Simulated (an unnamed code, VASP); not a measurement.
# Cross-check of Ge between VASP and the unnamed code, part 2 of 2

One calculation is typed for both programs; each brings its own data sets. How far apart do they land? The cell is taken from a series of runs on this material, whose earlier steps may have relaxed, scaled, displaced or heated it; both programs get it as it stands.

VASP 6.6.1 and the unnamed code.

So far: The starting structure; VASP: relaxation of cell and atoms, r2SCAN.

### 3. The unnamed code: relaxation of cell and atoms, r2SCAN

Level of this step: the unnamed code beside VASP: Kohn-Sham DFT, plane waves, r2SCAN (unnamed code).

The unnamed code runs on its PAW soft_1 files.

The same cell, functional, mesh and smearing now go to the unnamed code.

Contents of input.yaml:

```yaml
crystal:
  lattice:
    - [0.0, 5.658, 5.658]
    - [5.658, 0.0, 5.658]
    - [5.658, 5.658, 0.0]
  atoms:
    - { symbol: Ge, position: [0.25, 0.25, 0.25] }
    - { symbol: Ge, position: [0.375, 0.375, 0.375] }
    - { symbol: Ge, position: [0.25, 0.25, 0.75] }
    - { symbol: Ge, position: [0.375, 0.375, 0.875] }
    - { symbol: Ge, position: [0.25, 0.75, 0.25] }
    - { symbol: Ge, position: [0.375, 0.875, 0.375] }
    - { symbol: Ge, position: [0.25, 0.75, 0.75] }
    - { symbol: Ge, position: [0.375, 0.875, 0.875] }
    - { symbol: Ge, position: [0.75, 0.25, 0.25] }
    - { symbol: Ge, position: [0.875, 0.375, 0.375] }
    - { symbol: Ge, position: [0.75, 0.25, 0.75] }
    - { symbol: Ge, position: [0.875, 0.375, 0.875] }
    - { symbol: Ge, position: [0.75, 0.75, 0.25] }
    - { symbol: Ge, position: [0.875, 0.875, 0.375] }
    - { symbol: Ge, position: [0.75, 0.75, 0.75] }
    - { symbol: Ge, position: [0.875, 0.875, 0.875] }
kpoints:
  mp_grid: { grid: [4, 4, 4] }
scf:
  occupations: { method: fermi_dirac, width: 0.02 }
hamiltonian:
  xc: r2scan
  pseudopotentials: { kind: paw, paw: { folder: soft_1 } }
basis:
  ecutwfc: 600
output:
  forces: true
  stress: true
relax:
  f_tol: 0.005
  max_steps: 70
  cell: { stress_tol: 0.02, p_target: 0 }
```

On the command line:

```console
$ dft run input.yaml --threads 4 --pin off --max-ram 10240MiB --backend cpu --events-out ev --progress --plain --runs-dir out
```

Numbers of over 12 decimals in the logs are rounded to 6 here.

Output:

```text
Engine: dft, aarch64-unknown-linux-gnu
Pseudopotentials: kind: paw
Pseudopotential: Ge, paw, valence charge 14, recommended cutoff 500 eV (meta_gga), soft_1/Ge.paw
Functional definition: r2SCAN
  parameter k0 = 0.174
  parameter k1 = 0.065
  parameter a1 = 4.9479
  exchange = r2scan_x(k0 = k0, k1 = k1, a1 = a1)
  correlation = r2scan_c
Crystal: 16 atoms, lattice volume = 362.259 Å³
Basis set: ecut = 600 eV, 12039 PW (Γ), exchange–correlation on 256×256×256 points (64 copies of the dense FFT grid, shifted against one another)
Bands: 135, of which v1, the nominal top of the filled ones, is band 112 counted from 1 (111 counted from 0)
Symmetry: 384 space group operations
Space group: Fd-3m (ITA 227), of the structure as read, at distance tolerance 7.1e-5 Å
k-points: 8 of 64
Non-local potential: Ge, projectors of the file, l = 0: 2, l = 1: 2, l = 2: 3, l = 3: 1
PAW form: soft (Blöchl's): semilocal exchange-correlation on the pseudo side does not see the compensation charge
PAW frozen core: Ge, regenerated for the run's functional (the file was generated under x = pbe(κ = 0.804, μ = 0.219515), c = pbe(β = 0.066725))
PAW one-centre angular grid: Ge, 590 points (default); XC on 160 Gauss nodes
Initial density: superposition of atomic densities (chi_scale 0.1, normalization cell)
Initial wavefunctions: pseudopotential atomic-orbital guess
Functional: x = r2scan, c = r2scan; τ floored in thin density (d = 2e-4 eV/Å³)
iter 1 solved again at ethr=1.72e-3 eV; its pass at ethr=3.10e-3 eV (dr2=3.86e0 eV) is discarded
SCF iter   1: F=—  HF=-68846.003547 eV  |F-HF|=—  |Δ(HF+E_count)|=         —  Δρ=3.78e-2  dr2=3.89e0  dr2_τ=3.78e-2  ethr=1.72e-3  ⟨swp⟩=1.6  Hψ=4755  notcnv=0
preconditioner: auto → Resta (q_TF=auto, 2.518 Å⁻¹)  ε∞=2.6  [insulator: Δε(μ)=0.165 eV  Ē_g=23.342 eV  σ=0.020 eV  W_gap=0.96  n_scr=112 (ndim 8)  ℏωp=29.2 eV  f_vac=0.000  D(μ)=0.08/eV (n_scr^D=0)  ε∞_Penn≈2.6]
SCF iter   2: F=—  HF=-68846.337398 eV  |F-HF|=—  |Δ(HF+E_count)|=   3.34e-1  Δρ=2.27e-2  dr2=1.46e0  dr2_τ=7.17e-3  ethr=1.72e-3  ⟨swp⟩=2.2  Hψ=1265  notcnv=0
SCF iter   3: F=—  HF=-68846.596285 eV  |F-HF|=—  |Δ(HF+E_count)|=   2.59e-1  Δρ=2.17e-3  dr2=1.97e-2  dr2_τ=3.40e-4  ethr=6.52e-4  ⟨swp⟩=4.0  Hψ=1628  notcnv=0
SCF iter   4: F=—  HF=-68846.578290 eV  |F-HF|=—  |Δ(HF+E_count)|=   1.80e-2  Δρ=1.26e-3  dr2=4.52e-3  dr2_τ=4.45e-5  ethr=8.78e-6  ⟨swp⟩=2.8  Hψ=2169  notcnv=0
SCF iter   5: F=—  HF=-68846.582295 eV  |F-HF|=—  |Δ(HF+E_count)|=   4.01e-3  Δρ=2.06e-4  dr2=5.63e-5  dr2_τ=5.20e-6  ethr=2.02e-6  ⟨swp⟩=3.0  Hψ=2160  notcnv=0
SCF iter   6: F=—  HF=-68846.582337 eV  |F-HF|=—  |Δ(HF+E_count)|=   4.24e-5  Δρ=5.59e-5  dr2=7.38e-6  dr2_τ=1.52e-7  ethr=2.52e-8  ⟨swp⟩=2.0  Hψ=1976  notcnv=0
SCF iter   7: F=—  HF=-68846.582346 eV  |F-HF|=—  |Δ(HF+E_count)|=   8.18e-6  Δρ=7.97e-6  dr2=1.39e-7  dr2_τ=2.10e-9  ethr=3.30e-9  ⟨swp⟩=3.0  Hψ=1976  notcnv=0
SCF iter   8: F=-68846.582346 eV  HF=-68846.582346 eV  |F-HF|=4.66e-10  |Δ(HF+E_count)|=   5.90e-8  Δρ=8.98e-7  dr2=2.16e-9  dr2_τ=3.58e-11  ethr=4.46e-11  ⟨swp⟩=3.9  Hψ=2998  notcnv=0
SCF 1 converged in 8 iterations: F = -68846.582346 eV  dr2 = 2.16e-9
  greatest PAW one-centre occupation: 0.998 electrons in one spin orbital (limit 2), on the Ge atom at site 15 (counted from 0), in its partial waves of l = 2
relax step   1: F+E_penalty+E_count = -68846.58234572 eV  Δ(F+E_penalty+E_count) = +0.000e0 eV  max|allowed force component| = 2.537e-17 eV/Å  Δτ_max = 0.0000 Å  P = +0.537 GPa  Ω = 362.259 Å³  (8 SCF iters, dr2 threshold 1.00e-7 eV, accepted)
[...]
relax step   2: F+E_penalty+E_count = -68846.58658943 eV  Δ(F+E_penalty+E_count) = -4.244e-3 eV  max|allowed force component| = 8.843e-17 eV/Å  Δτ_max = 0.0000 Å  P = +0.026 GPa  Ω = 364.790 Å³  energy of the carried Pulay correction = -1.843e-4 eV  (5 SCF iters, dr2 threshold 7.22e-7 eV, accepted)
[...]
relax step   3: F+E_penalty+E_count = -68846.58659090 eV  Δ(F+E_penalty+E_count) = -1.466e-6 eV  max|allowed force component| = 6.935e-17 eV/Å  Δτ_max = 0.0000 Å  P = +0.000 GPa  Ω = 364.922 Å³  energy of the carried Pulay correction = -1.938e-4 eV  (6 SCF iters, dr2 threshold 1.75e-9 eV, accepted)
[...]
relax step   4: F+E_penalty+E_count = -68846.58676192 eV  Δ(F+E_penalty+E_count) = -1.710e-4 eV  max|allowed force component| = 7.255e-17 eV/Å  Δτ_max = 0.0000 Å  P = +0.000 GPa  Ω = 364.922 Å³  stress off target by 3.04e-4 GPa  SCF on the basis re-selected at this cell (its energy is not comparable with the rows above)  (5 SCF iters)
basis re-selected at this cell: Δ(F+E_penalty+E_count) = -1.710e-4 eV, ΔP = -0.000 GPa vs the last step (what re-selecting the basis moved, of the pressure what is left beyond the Pulay correction that the steps carried, after the strain that the cell walked since its last selection, with what the two solves' SCF thresholds leave and, on support functions, any second-order correction that the steps lacked; it is no measure of the basis error at this ecutwfc). The dense FFT grid was sized anew with the basis: this SCF ran on 72×72×72 points, the steps before it on 64×64×64, so part of this shift can come from that change (see relax.cell in the input reference). [rest of the remark cut]
SCF converged after 5 iterations
Free energy (F): -68846.586762 eV
Harris-Foulkes:  -68846.586762 eV  (|F-HF|=4.37e-11)
Internal energy: -68846.586760 eV  (E = F + TS)
E sigma→0 (E₀):  -68846.586761 eV
Entropy (-TS):   -0.000002 eV (-0.000 meV/atom)
Fermi energy:    8.443536 eV
--- Per-component energies (eV) ---
  E_band       = -2570.422970
  E_kinetic    = 1478.756929
  E_local      = -36106.547524  (includes V_loc(G=0)·N_el)
  E_nonlocal   = 3495.165178
  E_hartree    = 17223.932586
  E_xc         = -1053.700657
  E_vxc        = -1092.893144  (∫ρ·V_xc dr)
  E_paw        = -32422.853746  (= ΣΔE_a)
  E_vpaw       = -4849.979153  (= ΣTr[D̂ρ^β])
  E_aug_tail   = 0.000015  (compensation charges beyond the density's cutoff)
  E_vtau       = 57.209490  (kinetic-family band-sum trace: ∫τ·v_τ [+ j·A + Jᵃ·Aᵃ] dr)
  E_ewald      = -21443.967370
  E_core_change = -17.372171  (= ΣΔE_core)
  E_smearing   = -0.000002  (= −TS)
  E_closure    = 0.000000  (closes the sum)
  Σ components = -68846.586762   (vs F -68846.586762, Δ=0.00e0)
--- Forces (eV/Å), atoms counted from 1 ---
  atom   1  Ge    -0.00000000    -0.00000000    -0.00000000
  atom   2  Ge     0.00000000     0.00000000     0.00000000
  atom   3  Ge    -0.00000000    -0.00000000    -0.00000000
  atom   4  Ge     0.00000000     0.00000000     0.00000000
  atom   5  Ge    -0.00000000    -0.00000000    -0.00000000
  atom   6  Ge     0.00000000     0.00000000     0.00000000
  atom   7  Ge    -0.00000000    -0.00000000    -0.00000000
  atom   8  Ge     0.00000000     0.00000000     0.00000000
  atom   9  Ge    -0.00000000    -0.00000000     0.00000000
  atom  10  Ge     0.00000000     0.00000000     0.00000000
  atom  11  Ge    -0.00000000    -0.00000000     0.00000000
  atom  12  Ge     0.00000000     0.00000000     0.00000000
  atom  13  Ge    -0.00000000    -0.00000000    -0.00000000
  atom  14  Ge     0.00000000     0.00000000     0.00000000
  atom  15  Ge    -0.00000000    -0.00000000    -0.00000000
  atom  16  Ge     0.00000000     0.00000000     0.00000000
  max |Σ_I F_I| component: 8.93e-17 eV/Å
--- Stress (GPa, compression-positive) ---
        0.000304      -0.000000      -0.000000
        0.000000       0.000304       0.000000
        0.000000      -0.000000       0.000304
  P = ⅓ Tr σ = 0.0003 GPa (0.003 kbar)
--- Relaxed structure (3 steps of the walk, 3 accepted, 1 SCFs on fresh bases) ---
  F+E_penalty+E_count = -68846.58676192 eV   max|allowed force component| = 7.255e-17 eV/Å   (the final SCF, on the basis selected at the relaxed cell)
  cell:  # Å, volume = 364.9222 Å³
    - [0, 5.671833, 5.671833]
    - [5.671833, 0, 5.671833]
    - [5.671833, 5.671833, 0]
  atoms:
    - { symbol: Ge, position: [0.250000, 0.250000, 0.250000] }
    - { symbol: Ge, position: [0.375000, 0.375000, 0.375000] }
    - { symbol: Ge, position: [0.250000, 0.250000, 0.750000] }
    - { symbol: Ge, position: [0.375000, 0.375000, 0.875000] }
    - { symbol: Ge, position: [0.250000, 0.750000, 0.250000] }
    - { symbol: Ge, position: [0.375000, 0.875000, 0.375000] }
    - { symbol: Ge, position: [0.25, 0.750000, 0.750000] }
    - { symbol: Ge, position: [0.375000, 0.875, 0.875000] }
    - { symbol: Ge, position: [0.750000, 0.250000, 0.250000] }
    - { symbol: Ge, position: [0.875000, 0.375000, 0.375000] }
    - { symbol: Ge, position: [0.750000, 0.25, 0.750000] }
    - { symbol: Ge, position: [0.875, 0.375000, 0.875000] }
    - { symbol: Ge, position: [0.750000, 0.750000, 0.25] }
    - { symbol: Ge, position: [0.875, 0.875, 0.375000] }
    - { symbol: Ge, position: [0.750000, 0.750000, 0.750000] }
    - { symbol: Ge, position: [0.875, 0.875, 0.875] }
```

Together with a second run for the bands and any earlier pass of the relaxation (not shown), it took 88 s on 4 threads of Arm Neoverse V2, shared host.

In the SCF lines HF is the Harris–Foulkes energy and dr2 the Hartree energy of the density residual, in eV; the loop may stop once dr2 is under the threshold and the program's other checks hold. Hψ counts applications of the Hamiltonian.

### 4. Comparison

Known differences besides the potentials themselves: VASP keeps PBE cores, the unnamed code makes them for the functional; the cutoff is 600 eV in the unnamed code and 550 eV in VASP; the unnamed code adds a Pulay correction to the stress that steers its cell, VASP none. Total energies have different zeros and are not compared.

The two programs side by side:

| quantity | unnamed code | VASP | difference |
| --- | --- | --- | --- |
| volume (Å³) | 364.92 | 365.71 | -0.22 % |
| edge a after relaxation, in the typed setting (Å) | 8.021 | 8.027 | -0.07 % |

### 5. Outcome

| Item | Value |
| --- | --- |
| difference in volume (relaxation of cell and atoms, r2SCAN) | -0.22 % |

The difference in volume is -0.22 % (relaxation of cell and atoms, r2SCAN), within the 1.2 % picked in this series as the mark of a large difference, as far as the stopping tolerances let one tell. How closely two codes agree says nothing of how well the functional describes the real material.

[Lines on the potential files, build, host, timing and source positions are cut from VASP's logs without a mark.]

[Logs are printed without paths, hosts, clocks, repeated set-up lines and the standing remarks that a program may print on its own settings, such as how far it seeks lower states.]

[Hosts, paths, dates, database ids (printed as entryN), source tags and the programs' standing remarks are cut or masked in the printed files.]

[VASP runs that did not converge can be left out without a line of their own.]
